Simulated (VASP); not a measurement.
Calculation: PBE GGA, VASP's PBE PAW potentials (set 64) (plane waves; VASP).

VASP input:

**INCAR**
```
SYSTEM = PbO
PREC = Accurate
ENCUT = 400
EDIFF = 1E-6
NELM = 100
ALGO = Normal
LREAL = .FALSE.
LASPH = .TRUE.
ISMEAR = 0
SIGMA = 0.2
GGA = PE
LMAXMIX = 4
LWAVE = .FALSE.
LCHARG = .FALSE.
ISIF = 2
```

File KPOINTS:
```
kpoints
0
gamma
 5 5 1
```

POSCAR:
```
PbO
16.3659340
  0.2370570479   0.0000000000   0.0000000000
  0.0000000000   0.2370570479   0.0000000000
  0.0000000000   0.0000000000   1.0000000000
Pb O
2 2
Cartesian
  0.1158803597   0.0021136006   0.5735960000
  0.0013827538   0.1182362326   0.4261100000
  0.0026555131  -0.0011442744   0.4987920000
  0.1171384214   0.1178514890   0.5015020000
```

POTCAR, in this order: Pb_d O (PBE.64 set). Program: vasp_std.

Output of the run:

### OSZICAR
```
       N       E                     dE             d eps       ncg     rms          rms(c)
DAV:   1     0.415721325416E+03    0.41572E+03   -0.16206E+04   672   0.119E+03
DAV:   2     0.346921550117E+02   -0.38103E+03   -0.37570E+03   784   0.380E+02
DAV:   3    -0.244818649456E+02   -0.59174E+02   -0.58912E+02   832   0.176E+02
DAV:   4    -0.263256860997E+02   -0.18438E+01   -0.18428E+01   824   0.397E+01
DAV:   5    -0.263575442097E+02   -0.31858E-01   -0.31857E-01   864   0.462E+00    0.125E+01
DAV:   6    -0.213873217966E+02    0.49702E+01   -0.33448E+01  1016   0.470E+01    0.466E+00
DAV:   7    -0.213966672040E+02   -0.93454E-02   -0.27698E+00   768   0.115E+01    0.290E+00
DAV:   8    -0.213783228006E+02    0.18344E-01   -0.14623E+00  1072   0.105E+01    0.187E+00
DAV:   9    -0.212919433354E+02    0.86379E-01   -0.51091E-01  1016   0.630E+00    0.376E-01
DAV:  10    -0.213002941037E+02   -0.83508E-02   -0.37850E-02   848   0.133E+00    0.173E-01
DAV:  11    -0.212978999533E+02    0.23942E-02   -0.22378E-02  1000   0.121E+00    0.183E-01
DAV:  12    -0.212977069679E+02    0.19299E-03   -0.26457E-03   856   0.759E-01    0.874E-02
DAV:  13    -0.212976411679E+02    0.65800E-04   -0.29261E-03   984   0.374E-01    0.730E-02
DAV:  14    -0.212976246057E+02    0.16562E-04   -0.10657E-03   888   0.307E-01    0.351E-02
DAV:  15    -0.212977241466E+02   -0.99541E-04   -0.91839E-05   848   0.788E-02    0.166E-02
DAV:  16    -0.212980091589E+02   -0.28501E-03   -0.11180E-04   960   0.110E-01    0.185E-02
DAV:  17    -0.212980570621E+02   -0.47903E-04   -0.12671E-05   960   0.334E-02    0.797E-03
DAV:  18    -0.212981795965E+02   -0.12253E-03   -0.31307E-05   808   0.504E-02    0.548E-03
DAV:  19    -0.212981906957E+02   -0.11099E-04   -0.23987E-06   592   0.144E-02    0.266E-03
DAV:  20    -0.212981946627E+02   -0.39670E-05   -0.13364E-06   560   0.684E-03    0.657E-04
DAV:  21    -0.212981956838E+02   -0.10211E-05   -0.21506E-07   568   0.625E-03    0.346E-04
DAV:  22    -0.212981963246E+02   -0.64085E-06   -0.73461E-08   488   0.309E-03
   1 F= -.21298196E+02 E0= -.21298196E+02  d E =-.135041E-10
```

OUTCAR:
```
------------------------ aborting loop because EDIFF is reached ----------------------------------------
  FORCE on cell =-STRESS in cart. coord.  units (eV):
  Direction    XX          YY          ZZ          XY          YZ          ZX
  --------------------------------------------------------------------------------------
  Total        2.5556634      3.3281825      1.1718364      0.0080046     -0.3212230      0.8944864
  in kB       16.6221085     21.6465945      7.6216574      0.0520619     -2.0892437      5.8177650
  external PRESSURE =      15.2967868 kB  Pullay stress =       0.0000000 kB
  volume of cell :      246.34
      direct lattice vectors                 reciprocal lattice vectors
     3.879660000  0.000000000  0.000000000     0.257754546  0.000000000  0.000000000
     0.000000000  3.879660000  0.000000000     0.000000000  0.257754546  0.000000000
     0.000000000  0.000000000 16.365934000     0.000000000  0.000000000  0.061102532
 POSITION                                       TOTAL-FORCE (eV/Angst)
 -----------------------------------------------------------------------------------
      1.89649      0.03459      9.38743         0.460918     -0.299948      1.139994
      0.02263      1.93505      6.97369        -0.256403     -0.031109     -0.923014
      0.04346      3.86093      8.16320        -0.635356      0.112546      0.028133
      1.91708      1.92875      8.20755         0.430841      0.218511     -0.245112
 -----------------------------------------------------------------------------------
    total drift:                                0.001362      0.000758      0.000293
  FREE ENERGIE OF THE ION-ELECTRON SYSTEM (eV)
  ---------------------------------------------------
  free  energy   TOTEN  =       -21.2981963246 eV

  energy  without entropy=      -21.2981963246  energy(sigma->0) =      -21.29819632
```
(Selected blocks of OUTCAR.)

At this cut-off the stress carries a Pulay error, which pulls relaxed volumes low. The cell holds a wide vacuum, so values per volume refer to the whole cell.

The cell is a sheet with vacuum, built from a generated structure.
